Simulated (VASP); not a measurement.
The system is Ca3ZrN3.

```xyz
7
Lattice="4.9846 0.0000 0.0000 0.0000 4.9846 0.0000 0.0000 0.0000 4.9846" Properties=species:S:1:pos:R:3 pbc="T T T"
Ca    0.0000    2.4923    0.0000
Ca    0.0000    0.0000    2.4923
Ca    2.4923    0.0000    0.0000
Zr    0.0000    0.0000    0.0000
N     2.4923    2.4923    0.0000
N     0.0000    2.4923    2.4923
N     2.4923    0.0000    2.4923
```

The cell was built by a generator and needn't be a form met in nature.

| Property | Result |
| --- | --- |
| Program | VASP 6.6.1 |
| Task | relaxation of cell and atoms |
| Functional | PBE |
| Potentials or basis | VASP PAW PBE potentials, release 64 (Ca_sv, Zr_sv, N) |
| Cutoff | 520 eV |
| k mesh | 3 × 3 × 3 |
| Occupations | gaussian, width 0.15 eV |
| Spin | no spin polarisation |

At the start: pressure 7.0 GPa; volume 17.69 Å³/atom.

Where does the relaxation end?

Over 3 steps the energy falls by 45.9 meV/atom and the volume is 20.15 Å³/atom (+13.9 %); space group Pm-3m (No. 221, to 0.05 Å).

Step by step:
| step | energy change (eV) | largest force (eV/Å) | pressure (GPa) | volume (Å³) |
| --- | --- | --- | --- | --- |
| 1 | 0.0000 | 0.0000 | 6.98 | 123.85 |
| 2 | -0.3162 | 0.0000 | 0.76 | 138.18 |
| 3 | -0.3210 | 0.0000 | -0.11 | 141.06 |

Final structure:
```xyz
7
Lattice="5.2056 0.0000 0.0000 0.0000 5.2056 0.0000 0.0000 0.0000 5.2056" Properties=species:S:1:pos:R:3 pbc="T T T"
Ca    0.0000    2.6028    0.0000
Ca    0.0000    0.0000    2.6028
Ca    2.6028    0.0000    0.0000
Zr    0.0000    0.0000    0.0000
N     2.6028    2.6028    0.0000
N     0.0000    2.6028    2.6028
N     2.6028    0.0000    2.6028
```

Caveat: the k mesh is coarse (spacing up to 0.42 Å⁻¹), so the values aren't converged; the relaxation stopped at a loose force limit of 0.08 eV/Å, so its end isn't a converged minimum.

The PBE cell relaxation behind this (7 atoms in its input) took 23 s on one MPI rank of Intel Xeon 6975P-C (Granite Rapids). The command was `mpirun -np 1 vasp_std > vasp.out`. The host was shared, so the time is rough.
